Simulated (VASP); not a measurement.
A convergence study with VASP on ZrB2 (AlB2 type): a few settings are varied, all else stays as given below, so the limit is that of these other settings. The cell's lengths are 1 % over those of the tabulated start and one atom is moved, so it is off equilibrium.

```
CELL_PARAMETERS angstrom
      1.60085    -2.77275     0.00000
      1.60085     2.77275     0.00000
      0.00000     0.00000     3.56530
ATOMIC_POSITIONS crystal
  Zr 0.00000 0.00000 0.00000
  B  0.33333 0.66667 0.50000
  B  0.68559 0.35226 0.50000
```

The numbers are results of PBE GGA, VASP's PBE PAW potentials (set 64) (plane waves; VASP), not measurements. The last row used: ADDGRID = .TRUE., 600 eV cut-off, 12×12×10 Γ-centred mesh, first-order Methfessel-Paxton smearing of 0.10 eV, potentials Zr_sv B.

| setting | E (eV/atom) | pressure (GPa) | largest force (eV/Å) | plane waves |
|---|---|---|---|---|
| ADDGRID = unset, ENCUT = 300, PREC = Low | … | -7.02 | 0.809 | 388 |
| ADDGRID = unset, ENCUT = 300, PREC = Normal | -8.3047 | -7.01 | 0.808 | 388 |
| ADDGRID = .TRUE., ENCUT = 300, PREC = Normal | -8.3047 | -7.01 | 0.809 | 388 |
| ADDGRID = .TRUE., ENCUT = 300, PREC = Accurate | -8.3045 | -7.02 | 0.809 | 388 |
| ADDGRID = unset, ENCUT = 400, PREC = Low | -8.3131 | -5.54 | 0.816 | 600 |
| ADDGRID = unset, ENCUT = 400, PREC = Normal | -8.3131 | -5.53 | 0.816 | 600 |
| ADDGRID = .TRUE., ENCUT = 400, PREC = Normal | -8.3131 | -5.53 | 0.816 | 600 |
| ADDGRID = .TRUE., ENCUT = 400, PREC = Accurate | -8.3131 | -5.53 | 0.816 | 600 |
| ADDGRID = unset, ENCUT = 500, PREC = Low | … | … | 0.815 | 824 |
| ADDGRID = unset, ENCUT = 500, PREC = Normal | -8.3135 | -5.44 | 0.815 | 824 |
| ADDGRID = .TRUE., ENCUT = 500, PREC = Normal | -8.3135 | -5.44 | 0.815 | 824 |
| ADDGRID = .TRUE., ENCUT = 500, PREC = Accurate | -8.3135 | -5.44 | 0.815 | 824 |
| ADDGRID = unset, ENCUT = 600, PREC = Low | -8.3142 | -5.46 | 0.815 | 1074 |
| ADDGRID = unset, ENCUT = 600, PREC = Normal | -8.3142 | -5.47 | 0.815 | 1074 |
| ADDGRID = .TRUE., ENCUT = 600, PREC = Normal | -8.3142 | -5.47 | 0.815 | 1074 |
| ADDGRID = .TRUE., ENCUT = 600, PREC = Accurate | -8.3142 | -5.47 | 0.815 | 1074 |

Problem. Some entries are withheld; supply them.

Solution. 
- ADDGRID = unset, ENCUT = 300, PREC = Low, E (eV/atom): -8.3046
- ADDGRID = unset, ENCUT = 500, PREC = Low, E (eV/atom): -8.3134
- ADDGRID = unset, ENCUT = 500, PREC = Low, pressure (GPa): -5.45

Left out are rungs that failed or repeat a setting and relaxations that didn't move; long series are thinned to 24 rows.

The compound is ZrB2 in the AlB2 type structure. The cell was not relaxed at this level, it is distorted from the ideal structure.
